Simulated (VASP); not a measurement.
Data:

```
CELL_PARAMETERS angstrom
      2.40224     0.00000     0.00000
     -1.20112     2.08040     0.00000
      0.00000     0.00000     3.99665
ATOMIC_POSITIONS crystal
  Ni 0.33333 0.66667 0.25000
  Ni 0.66667 0.33333 0.75000
```

All values below come from PBEsol GGA, VASP's PBE PAW potentials (set 64) (plane waves; VASP 6.6.1). Run with 300 eV cut-off, 11×11×6 Γ-centred mesh, Fermi-Dirac smearing of 0.10 eV, potentials Ni.

At this cut-off the stress carries a Pulay error, which pulls relaxed volumes low. Energy and stress use the plane-wave basis of the starting cell. The run has a spin-polarised start.

Question: The ions, cell shape and volume are relaxed. Give the cell that the relaxation ends in.

Answer: 
```
CELL_PARAMETERS angstrom
      2.44289     0.00000     0.00000
     -1.22145     2.11561     0.00000
      0.00000     0.00000     4.01602
ATOMIC_POSITIONS crystal
  Ni 0.33333 0.66667 0.25000
  Ni 0.66667 0.33333 0.75000
```
Space group P6_3/mmc (194), at a tolerance of 0.03 Å. The cell ends with 1.14 μB, on the sites 0.58 0.58 μB.

Question: How do energy and volume change from the first to the last step?

Answer: The energy (σ→0) changes by -11.7 meV/atom and the volume by +3.9 %, in 8 ionic steps.

```json
[
 {"step": "1", "E(σ→0) (eV)": "-12.2167", "max force (eV/Å)": "0.000", "pressure (GPa)": "10.06", "volume (Å³)": "19.97"},
 {"step": "2", "E(σ→0) (eV)": "-12.1980", "max force (eV/Å)": "0.000", "pressure (GPa)": "-11.07", "volume (Å³)": "21.84"},
 {"step": "3", "E(σ→0) (eV)": "-12.2397", "max force (eV/Å)": "0.000", "pressure (GPa)": "-0.29", "volume (Å³)": "20.79"},
 {"step": "4", "E(σ→0) (eV)": "-12.2398", "max force (eV/Å)": "0.000", "pressure (GPa)": "-0.14", "volume (Å³)": "20.77"},
 {"step": "5", "E(σ→0) (eV)": "-12.2401", "max force (eV/Å)": "0.000", "pressure (GPa)": "0.07", "volume (Å³)": "20.76"},
 {"step": "6", "E(σ→0) (eV)": "-12.2400", "max force (eV/Å)": "0.000", "pressure (GPa)": "0.11", "volume (Å³)": "20.75"},
 {"step": "7", "E(σ→0) (eV)": "-12.2401", "max force (eV/Å)": "0.000", "pressure (GPa)": "0.11", "volume (Å³)": "20.75"},
 {"step": "8", "E(σ→0) (eV)": "-12.2401", "max force (eV/Å)": "0.000", "pressure (GPa)": "0.10", "volume (Å³)": "20.76"}
]
```

The structure comes from a computed database's Ni entry (P6_3/mmc); how it stands against other phases isn't given here. The starting cell is a scaled one, under about 10 GPa at the first step, so the expansion mostly undoes that compression. Symmetry was kept, so distortions that lower it aren't found. The run is one of a series of settings (EDIFFG = -0.01, IBRION = 2, ISIF = 3, NSW = 50 against the base run), some of them coarse on purpose.
